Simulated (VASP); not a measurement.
These are PBE GGA, VASP's PBE PAW potentials (set 64) (plane waves; VASP) values and carry that method's errors.

VASP input:

POSCAR:
```
MoS2 bilayer
1
    3.1845996021     0.0000000000     0.0000000000
   -1.5922998010     2.7579438746     0.0000000000
    0.0000000000     0.0000000000    29.2044395056
Mo S
2 4
Direct
  0.6666670000   0.3333330000   0.3785710000
  0.3333330000   0.6666670000   0.6214290000
  0.3333330000   0.6666670000   0.4412280000
  0.3333330000   0.6666670000   0.3159130000
  0.6666670000   0.3333330000   0.6840870000
  0.6666670000   0.3333330000   0.5587720000
```

### INCAR
```
SYSTEM = MoS2 bilayer
PREC = Normal
ENCUT = 400
EDIFF = 1E-5
NELM = 100
ALGO = Normal
LREAL = .FALSE.
LASPH = .TRUE.
ISMEAR = 0
SIGMA = 0.05
GGA = PE
LMAXMIX = 4
LWAVE = .TRUE.
LCHARG = .FALSE.
NELMIN = 4
IBRION = 2
ISIF = 4
NSW = 50
EDIFFG = -0.03
```

### KPOINTS
```
Regular mesh
0
gamma
  12 12 1
```

POTCAR, in this order: Mo_sv S (PBE.64 set). Program: vasp_std.

Task: Estimate the energy per atom (σ→0).

Result: 
```json
{
  "energy per atom (σ→0)": "-7.284 eV/atom"
}
```

### OSZICAR
```
...
DAV:   4    -0.437028442378E+02    0.22713E-05   -0.33301E-05  1285   0.308E-02
  11 F= -.43702844E+02 E0= -.43702844E+02  d E =-.132588E-04
       N       E                     dE             d eps       ncg     rms          rms(c)
DAV:   1    -0.437028701022E+02   -0.23593E-04   -0.15470E-02  1192   0.922E-01    0.705E-02
DAV:   2    -0.437029137640E+02   -0.43662E-04   -0.58721E-04  1438   0.160E-01    0.262E-02
DAV:   3    -0.437029094769E+02    0.42871E-05   -0.10575E-05   929   0.243E-02    0.178E-02
DAV:   4    -0.437029090338E+02    0.44310E-06   -0.87461E-06   778   0.160E-02
  12 F= -.43702909E+02 E0= -.43702909E+02  d E =-.780548E-04
```

The cell is a sheet with vacuum, built from MoS2 (2H layered).
